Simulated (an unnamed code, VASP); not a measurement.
# Cross-check of Co35Cu between VASP and the unnamed code, part 2 of 2

One calculation is typed for both programs; each brings its own data sets and cutoff. How far apart do they land?  The structure shown is the end of the VASP relaxation below.

VASP 6.6.1 and the unnamed code.

So far: Set-up; VASP: relaxation, PBEsol.

### Step 3. The unnamed code: single point, PBEsol

Level of this step: the unnamed code beside VASP: Kohn-Sham DFT, plane waves, PBEsol (unnamed code).

The unnamed code runs on its default PAW (the set named soft_2) files.

The same cell, functional, mesh and smearing now go to the unnamed code, which takes its cutoff from its data sets.

The input, input.yaml:

```yaml
crystal:
  lattice:
    - [7.35945503, 0.0, 0.0]
    - [-3.67972752, 6.37347502, 0.0]
    - [0.0, 0.0, 7.91217175]
  atoms:
    - { symbol: Cu, position: [0.0, 0.0, 0.0], spin: 0.6 }
    - { symbol: Co, position: [0.0, 0.0, 0.5], spin: 2.0 }
    - { symbol: Co, position: [0.00074537, 0.33551329, 0.0], spin: 2.0 }
    - { symbol: Co, position: [0.00054285, 0.33338542, 0.5], spin: 2.0 }
    - { symbol: Co, position: [0.00074537, 0.66523208, 0.0], spin: 2.0 }
    - { symbol: Co, position: [0.00054285, 0.66715743, 0.5], spin: 2.0 }
    - { symbol: Co, position: [0.33476792, 0.99925463, 0.0], spin: 2.0 }
    - { symbol: Co, position: [0.33284257, 0.99945715, 0.5], spin: 2.0 }
    - { symbol: Co, position: [0.33476792, 0.33551329, 0.0], spin: 2.0 }
    - { symbol: Co, position: [0.33284257, 0.33338542, 0.5], spin: 2.0 }
    - { symbol: Co, position: [0.33333333, 0.66666667, 0.0], spin: 2.0 }
    - { symbol: Co, position: [0.33333333, 0.66666667, 0.5], spin: 2.0 }
    - { symbol: Co, position: [0.66448671, 0.99925463, 0.0], spin: 2.0 }
    - { symbol: Co, position: [0.66661458, 0.99945715, 0.5], spin: 2.0 }
    - { symbol: Co, position: [0.66666667, 0.33333333, 0.0], spin: 2.0 }
    - { symbol: Co, position: [0.66666667, 0.33333333, 0.5], spin: 2.0 }
    - { symbol: Co, position: [0.66448671, 0.66523208, 0.0], spin: 2.0 }
    - { symbol: Co, position: [0.66661458, 0.66715743, 0.5], spin: 2.0 }
    - { symbol: Co, position: [0.11178074, 0.22356148, 0.2515928], spin: 2.0 }
    - { symbol: Co, position: [0.11178074, 0.22356148, 0.7484072], spin: 2.0 }
    - { symbol: Co, position: [0.11125203, 0.55562602, 0.25022013], spin: 2.0 }
    - { symbol: Co, position: [0.11125203, 0.55562602, 0.74977987], spin: 2.0 }
    - { symbol: Co, position: [0.11178074, 0.88821926, 0.2515928], spin: 2.0 }
    - { symbol: Co, position: [0.11178074, 0.88821926, 0.7484072], spin: 2.0 }
    - { symbol: Co, position: [0.44481428, 0.22240714, 0.24981977], spin: 2.0 }
    - { symbol: Co, position: [0.44481428, 0.22240714, 0.75018023], spin: 2.0 }
    - { symbol: Co, position: [0.44437398, 0.55562602, 0.25022013], spin: 2.0 }
    - { symbol: Co, position: [0.44437398, 0.55562602, 0.74977987], spin: 2.0 }
    - { symbol: Co, position: [0.44437398, 0.88874797, 0.25022013], spin: 2.0 }
    - { symbol: Co, position: [0.44437398, 0.88874797, 0.74977987], spin: 2.0 }
    - { symbol: Co, position: [0.77759286, 0.22240714, 0.24981977], spin: 2.0 }
    - { symbol: Co, position: [0.77759286, 0.22240714, 0.75018023], spin: 2.0 }
    - { symbol: Co, position: [0.77759286, 0.55518572, 0.24981977], spin: 2.0 }
    - { symbol: Co, position: [0.77759286, 0.55518572, 0.75018023], spin: 2.0 }
    - { symbol: Co, position: [0.77643852, 0.88821926, 0.2515928], spin: 2.0 }
    - { symbol: Co, position: [0.77643852, 0.88821926, 0.7484072], spin: 2.0 }
hamiltonian:
  xc: pbesol
  pseudopotentials: { kind: paw }
magnetization:
  spin_polarized: true
kpoints:
  mp_grid: { grid: [5, 5, 4] }
scf:
  occupations: { method: methfessel_paxton, width: 0.2 }
  n_extra_bands: 50
output:
  forces: true
  eigenvalues: true
```

Command:

```bash
dft run input.yaml --threads 8 --pin off --max-ram 18432MiB --backend cpu --events-out ev --progress --plain --runs-dir out
```

Numbers of over 12 decimals in the logs are rounded to 6 here.

The program printed:

```text
Warning: the band count 357 (scf.n_extra_bands) hosts the net moment |M| = 70.6000 μB (N_el = 614) but caps the reachable moment at 2·n_bands − N_el = 100.0000 μB, below the 411 bands that the automatic rule leaves for it — a moment growing past the seed, or the majority channel's smearing tail, pins there with fewer empty majority states than that count leaves; raise or omit scf.n_extra_bands unless the cap is intended
scf.n_extra_bands = 50 over 307 filled bands (N_el = 614.0): the run solves 357 bands
Engine: dft, aarch64-unknown-linux-gnu
Pseudopotentials: kind: paw
Pseudopotential: Cu, paw, valence charge 19, recommended cutoff 420 eV (normal), Cu.paw
Pseudopotential: Co, paw, valence charge 17, recommended cutoff 420 eV (normal), Co.paw
Functional definition: PBEsol
  exchange = pbesol_x
  correlation = pbesol_c
Crystal: 36 atoms, lattice volume = 371.123 Å³
Basis set: ecut = 420 eV, 7203 PW (Γ), exchange–correlation on 100×100×108 points (8 copies of the dense FFT grid, shifted against one another)
Bands: 357, of which v1, the nominal top of the filled ones, is band 307 counted from 1 (306 counted from 0)
Symmetry: 12 space group operations
Space group: P-6m2 (ITA 187), of the structure as read, at distance tolerance 7.2e-5 Å
Magnetic group: BNS 187.209 (UNI 1439), of the structure as read, at distance tolerance 7.2e-5 Å
k-points: 15 of 100 (time reversal used)
Non-local potential: Cu, projectors of the file, l = 0: 3, l = 1: 2, l = 2: 3, l = 3: 1
Non-local potential: Co, projectors of the file, l = 0: 3, l = 1: 2, l = 2: 3, l = 3: 1
PAW form: soft (Blöchl's): semilocal exchange-correlation on the pseudo side does not see the compensation charge
PAW frozen core: Cu, regenerated for the run's functional, and the local potential with it (the file was generated under x = pbe(κ = 0.804, μ = 0.219515), c = pbe(β = 0.066725))
PAW frozen core: Co, regenerated for the run's functional, and the local potential with it (the file was generated under x = pbe(κ = 0.804, μ = 0.219515), c = pbe(β = 0.066725))
PAW one-centre angular grid: Cu, 590 points (default); XC on 64 Gauss nodes
PAW one-centre angular grid: Co, 590 points (default); XC on 64 Gauss nodes
Initial density: superposition of atomic densities (chi_scale 0.1, normalization cell)
Starting moments: Σ|m| = 70.6 μB on 36 of 36 sites
Initial wavefunctions: pseudopotential atomic-orbital guess
Functional: x = pbesol(κ = 0.804, μ = 0.123457), c = pbesol(β = 0.046)
SCF iter   1: F=—  HF=-184826.725201 eV  |F-HF|=—  |Δ(HF+E_count)|=         —  Δρ=1.69e-1 (↑1.69e-1 ↓1.43e-1)  dr2=3.26e2  dr2_m=3.49e0  M=53.764 μB ∫|m|=56.252 μB  β_m=0.30  ethr=3.10e-3  ⟨swp⟩=4.1  Hψ=32198  notcnv=0
Mixer restart at iter 1: flushing history
preconditioner: auto → Kerker (q_TF=auto, 2.967 Å⁻¹)  [metal: Δε(μ)=0.005 eV  Ē_g=4.573 eV  σ=0.200 eV  W_gap=0.01  n_scr=162 (ndim 8)  ℏωp=34.8 eV  f_vac=0.000  D(μ)=36.49/eV (n_scr^D=454)]
spin=Collinear: Kerker preconditioning applied to the charge; magnetization (m = ρ↑ − ρ↓) channel mixes plain (no charge-response kernel on spin).
SCF iter   2: F=—  HF=-184838.434027 eV  |F-HF|=—  |Δ(HF+E_count)|=    1.17e1  Δρ=7.43e-2 (↑7.43e-2 ↓7.35e-2)  dr2=4.09e1  dr2_m=6.30e-1  M=57.601 μB ∫|m|=60.031 μB  β_m=0.26  ethr=3.10e-3  ⟨swp⟩=4.0  Hψ=33737  notcnv=0  defer=239
SCF iter   3: F=—  HF=-184826.513349 eV  |F-HF|=—  |Δ(HF+E_count)|=    1.19e1  Δρ=3.78e-2 (↑3.78e-2 ↓3.74e-2)  dr2=1.00e1  dr2_m=5.21e-1  M=57.724 μB ∫|m|=60.439 μB  β_m=0.44  ethr=3.10e-3  ⟨swp⟩=3.4  Hψ=26679  notcnv=0  defer=269
SCF iter   4: F=—  HF=-184834.750124 eV  |F-HF|=—  |Δ(HF+E_count)|=    8.24e0  Δρ=2.90e-2 (↑1.18e-2 ↓2.90e-2)  dr2=5.49e0  dr2_m=5.51e-1  M=57.066 μB ∫|m|=60.637 μB  β_m=0.57  ethr=1.63e-3  ⟨swp⟩=3.5  Hψ=24857  notcnv=0  defer=275
SCF iter   5: F=—  HF=-184841.008105 eV  |F-HF|=—  |Δ(HF+E_count)|=    6.26e0  Δρ=5.69e-3 (↑5.43e-3 ↓5.69e-3)  dr2=3.59e-1  dr2_m=4.36e-2  M=56.188 μB ∫|m|=60.390 μB  β_m=0.63  ethr=8.95e-4  ⟨swp⟩=2.0  Hψ=17253  notcnv=0  defer=283
SCF iter   6: F=—  HF=-184842.774979 eV  |F-HF|=—  |Δ(HF+E_count)|=    1.77e0  Δρ=7.26e-3 (↑7.04e-3 ↓7.26e-3)  dr2=5.13e-1  dr2_m=1.15e-2  M=55.765 μB ∫|m|=60.246 μB  β_m=0.63  ethr=5.84e-5  ⟨swp⟩=2.0  Hψ=13326  notcnv=0  defer=283
SCF iter   7: F=—  HF=-184843.382894 eV  |F-HF|=—  |Δ(HF+E_count)|=   6.08e-1  Δρ=5.34e-3 (↑4.60e-3 ↓5.34e-3)  dr2=8.73e-2  dr2_m=3.94e-2  M=55.367 μB ∫|m|=59.998 μB  β_m=0.50  ethr=5.84e-5  ⟨swp⟩=2.0  Hψ=21238  notcnv=0  defer=281
SCF iter   8: F=—  HF=-184843.371989 eV  |F-HF|=—  |Δ(HF+E_count)|=   1.09e-2  Δρ=3.09e-3 (↑2.68e-3 ↓3.09e-3)  dr2=1.40e-2  dr2_m=1.97e-2  M=55.255 μB ∫|m|=59.980 μB  β_m=0.75  ethr=1.42e-5  ⟨swp⟩=1.6  Hψ=18521  notcnv=0  defer=279
SCF iter   9: F=—  HF=-184843.372696 eV  |F-HF|=—  |Δ(HF+E_count)|=   7.07e-4  Δρ=1.58e-3 (↑1.53e-3 ↓1.58e-3)  dr2=2.02e-2  dr2_m=1.92e-4  M=55.269 μB ∫|m|=60.051 μB  β_m=0.55  ethr=2.29e-6  ⟨swp⟩=2.0  Hψ=20059  notcnv=0  defer=278
[...]
iteration 12: the input's own smearing fills from here on; a Gaussian of 0.2 eV has filled iterations ahead of it
[...]
SCF iter  20: F=—  HF=-184843.056829 eV  |F-HF|=—  |Δ(HF+E_count)|=   2.29e-7  S|Δr|=    0.00e0  Δρ=1.09e-5 (↑9.26e-6 ↓1.09e-5)  dr2=3.20e-7  dr2_m=2.14e-7  M=55.562 μB ∫|m|=60.380 μB  β_m=0.42  ethr=9.84e-10  ⟨swp⟩=2.0  Hψ=18105  notcnv=0  defer=278
SCF iter  21: F=—  HF=-184843.056829 eV  |F-HF|=—  |Δ(HF+E_count)|=   8.68e-8  S|Δr|=    0.00e0  Δρ=1.51e-5 (↑7.73e-6 ↓1.51e-5)  dr2=1.32e-6  dr2_m=1.47e-7  M=55.562 μB ∫|m|=60.380 μB  β_m=0.42  ethr=5.21e-11  ⟨swp⟩=2.0  Hψ=16747  notcnv=0  defer=278
SCF iter  22: F=—  HF=-184843.056829 eV  |F-HF|=—  |Δ(HF+E_count)|=   3.96e-8  S|Δr|=    0.00e0  Δρ=1.44e-5 (↑6.06e-6 ↓1.44e-5)  dr2=1.20e-6  dr2_m=1.02e-7  M=55.562 μB ∫|m|=60.380 μB  β_m=0.36  ethr=5.21e-11  ⟨swp⟩=2.0  Hψ=19663  notcnv=0  defer=278
SCF iter  23: F=—  HF=-184843.056829 eV  |F-HF|=—  |Δ(HF+E_count)|=   1.07e-8  S|Δr|=    0.00e0  Δρ=1.01e-5 (↑4.31e-6 ↓1.01e-5)  dr2=6.64e-7  dr2_m=4.31e-8  M=55.562 μB ∫|m|=60.381 μB  β_m=0.32  ethr=5.21e-11  ⟨swp⟩=2.0  Hψ=12689  notcnv=0  defer=278
SCF iter  24: F=—  HF=-184843.056829 eV  |F-HF|=—  |Δ(HF+E_count)|=   1.33e-8  S|Δr|=    0.00e0  Δρ=5.33e-6 (↑1.49e-6 ↓5.33e-6)  dr2=1.36e-7  dr2_m=1.90e-8  M=55.562 μB ∫|m|=60.381 μB  β_m=0.29  ethr=5.21e-11  ⟨swp⟩=1.6  Hψ=10639  notcnv=0  defer=278
SCF iter  25: F=-184843.056829 eV  HF=-184843.056829 eV  |F-HF|=4.22e-8  |Δ(HF+E_count)|=   1.78e-9  S|Δr|=    0.00e0  Δρ=2.22e-6 (↑1.32e-6 ↓2.22e-6)  dr2=4.92e-8  dr2_m=1.46e-9  M=55.562 μB ∫|m|=60.381 μB  ethr=1.63e-11  ⟨swp⟩=7.8  Hψ=26526  notcnv=0
SCF 1 converged in 25 iterations: F = -184843.056829 eV  dr2 = 4.92e-8
  greatest PAW one-centre occupation: 1.001 electrons in one spin orbital (limit 2), on the Co atom at site 8 (counted from 0), in its partial waves of l = 1
this state was not tested for a lower state beside it, because cold or Methfessel-Paxton smearing, or corrected tetrahedra, fill the levels in a way that the test cannot read (fill_not_monotonic; see scf.lower_state_search)
SCF converged after 25 iterations
Magnetization: 55.5623 μB (334.7811 up, 279.2189 down)
Absolute magnetization: 60.4051 μB (∫|ρ↑−ρ↓|, with the PAW one-centre terms)
Spin contamination: 0.8074 ħ² per cell (⟨S²⟩ above its minimum at these occupations)
Per-site moments (μB) at R_I (Å): [(0.168393, 1.009817), (1.592089, 1.001381), (1.639020, 1.000909), (1.649686, 0.997540), (1.639020, 1.000909), (1.649686, 0.997540), (1.639020, 1.000909), (1.649686, 0.997540), (1.639020, 1.000909), (1.649686, 0.997540), (1.641000, 1.003909), (1.644435, 1.002741), (1.639020, 1.000909), (1.649686, 0.997540), (1.650648, 1.002496), (1.651193, 1.003453), (1.639020, 1.000909), (1.649686,  [...]
Free energy (F): -184843.056829 eV
Harris-Foulkes:  -184843.056829 eV  (|F-HF|=4.22e-8)
Internal energy: -184843.063302 eV  (E = F + TS)
E sigma→0 (E₀):  -184843.058447 eV
Entropy (-TS):   0.006473 eV (0.180 meV/atom)
Fermi energy:    19.680865 eV
--- Per-component energies (eV) ---
  E_band       = -8242.633631
  E_kinetic    = 16236.914246
  E_local      = -100388.372308  (includes V_loc(G=0)·N_el)
  E_nonlocal   = 16331.350032
  E_hartree    = 42183.804067
  E_xc         = -5631.191431
  E_vxc        = -7301.226610  (∫ρ·V_xc dr)
  E_paw        = -53513.310002  (= ΣΔE_a)
  E_vpaw       = -17488.922917  (= ΣTr[D̂ρ^β])
  E_aug_tail   = 0.002345  (compensation charges beyond the density's cutoff)
  E_ewald      = -100069.061125
  E_core_change = 6.800876  (= ΣΔE_core)
  E_smearing   = 0.006473  (= −TS)
  E_closure    = -0.000000  (closes the sum)
  Σ components = -184843.056829   (vs F -184843.056829, Δ=0.00e0)
--- Forces (eV/Å), atoms counted from 1 ---
  atom   1  Cu     0.00000000    -0.00000000     0.00000000
  atom   2  Co     0.00000000    -0.00000000     0.00000000
  atom   3  Co     0.02120908    -0.01600013     0.00000000
  atom   4  Co    -0.02029619     0.00049788     0.00000000
  atom   5  Co    -0.00325198     0.02636767     0.00000000
  atom   6  Co    -0.00971692    -0.01782596     0.00000000
  atom   7  Co    -0.02446106    -0.01036754     0.00000000
  atom   8  Co     0.01057927     0.01732808     0.00000000
  atom   9  Co    -0.02120908    -0.01600013     0.00000000
  atom  10  Co     0.02029619     0.00049788     0.00000000
  atom  11  Co    -0.00000000    -0.00000000     0.00000000
  atom  12  Co    -0.00000000     0.00000000     0.00000000
  atom  13  Co     0.02446106    -0.01036754     0.00000000
  atom  14  Co    -0.01057927     0.01732808     0.00000000
  atom  15  Co    -0.00000000     0.00000000     0.00000000
  atom  16  Co    -0.00000000    -0.00000000     0.00000000
  atom  17  Co     0.00325198     0.02636767     0.00000000
  atom  18  Co     0.00971692    -0.01782596     0.00000000
  atom  19  Co     0.00000000    -0.00580507    -0.00855953
  atom  20  Co     0.00000000    -0.00580507     0.00855953
  atom  21  Co     0.00784130     0.00452717     0.01590516
  atom  22  Co     0.00784130     0.00452717    -0.01590516
  atom  23  Co    -0.00502734     0.00290254    -0.00855953
  atom  24  Co    -0.00502734     0.00290254     0.00855953
[...]
atom  29  Co     0.00000000    -0.00905435     0.01590516
  atom  30  Co     0.00000000    -0.00905435    -0.01590516
  atom  31  Co     0.00315637    -0.00182233    -0.01408613
  atom  32  Co     0.00315637    -0.00182233     0.01408613
  atom  33  Co    -0.00000000     0.00364466    -0.01408613
  atom  34  Co    -0.00000000     0.00364466     0.01408613
  atom  35  Co     0.00502734     0.00290254    -0.00855953
  atom  36  Co     0.00502734     0.00290254     0.00855953
  max |Σ_I F_I| component: 2.08e-17 eV/Å
--- Band table (eV; the first three rows and the last of 30) ---
  k-point 0 ↑: bands = [... 303 lower, 18.7651, 18.7651, 18.8074, 18.8115, 18.8115, 18.8200, 18.8306, 18.8320, ... 46 higher]
  k-point 1 ↑: bands = [... 303 lower, 18.7202, 18.7353, 18.7353, 18.7384, 18.7575, 18.7575, 18.8015, 18.8341, ... 46 higher]
  k-point 2 ↑: bands = [... 303 lower, 18.6488, 18.6541, 18.6541, 18.6549, 18.6687, 18.6687, 18.6739, 18.6739, ... 46 higher]
  k-point 14 ↓: bands = [... 303 lower, 20.4874, 20.5053, 20.5396, 20.6378, 20.6865, 20.7020, 20.7605, 20.7706, ... 46 higher]
```

The job ended after 9.5 min (8 threads of Arm Neoverse N1, shared host; peak memory 7.1 GiB).

The column dr2 measures how far the density is from self-consistency, as an energy; F and HF (Harris–Foulkes) agree once it is small.

### Step 4. Side by side

Known differences besides the PAW data sets themselves: the data sets hold 614 valence electrons in the unnamed code (default PAW (the set named soft_2) files) and 326 in VASP; the cutoff is 420 eV in the unnamed code and 300 eV in VASP (PREC = Normal, projectors in real space); the unnamed code makes its cores anew for this functional, VASP keeps those of its PBE data sets; site moments are counted in spheres of each program's own size. Total energies have different zeros and are not compared.

Both answers:

```
           quantity  unnamed  VASP  difference
  total moment (μB)   55.56  55.37       +0.20
moment on Co24 (μB)    1.66   1.60       +0.06
moment on Co23 (μB)    1.66   1.60       +0.06
moment on Co19 (μB)    1.66   1.60       +0.06
moment on Co20 (μB)    1.66   1.60       +0.06
moment on Co35 (μB)    1.66   1.60       +0.06
moment on Co36 (μB)    1.66   1.60       +0.06
moment on Co16 (μB)    1.65   1.59       +0.06
moment on Co15 (μB)    1.65   1.59       +0.06
```

At this near-relaxed geometry the largest component of a force difference is 24 meV/Å.

### Step 5. Results

```
difference in total moment (single point, PBEsol) : 0.20 μB
r.m.s. force difference (single point, PBEsol)    : 8.0 meV/Å
```

What this shows: The r.m.s. force difference is 8.0 meV/Å (single point, PBEsol), within the 12 meV/Å picked in this series as the mark of a large difference. Differences of this kind measure data sets and numerical settings, not the functional's error against experiment.

[Lines on the potential files, build, host, timing and source positions are cut from VASP's logs without a mark.]

[Logs are printed without paths, hosts, clocks, repeated set-up lines and the standing remarks that a program may print on its own settings, such as how far it seeks lower states.]

[Hosts, paths, dates, database ids (printed as entryN), source tags and the programs' standing remarks are cut or masked in the printed files.]
